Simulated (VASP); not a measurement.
Input:

```xyz
2
Lattice="0.0000 3.0400 3.0400 3.0400 0.0000 3.0400 3.0400 3.0400 0.0000" Properties=species:S:1:pos:R:3 pbc="T T T"
Hg     0.0000     0.0000     0.0000
Se     1.5200     1.5200     1.5200
```

All values below come from PBE GGA, VASP's PBE PAW potentials (set 64) (plane waves; VASP). Numerical set-up: 400 eV cut-off, 6×6×6 Γ-centred mesh, Gaussian smearing of 0.050 eV, potentials Hg Se.

Question: Give the stress tensor in GPa (positive for a compressed cell).

Answer: 
```
4.98  0.00  0.00
0.00  4.98  0.00
0.00  0.00  4.98
```
The pressure is its mean diagonal, 4.98 GPa.

The compound is HgSe in the zinc blende structure. The cell was not relaxed at this level. The run is one of a series of settings (KPOINTS 6×6×6 Γ-centred mesh against the base run), some of them coarse on purpose.
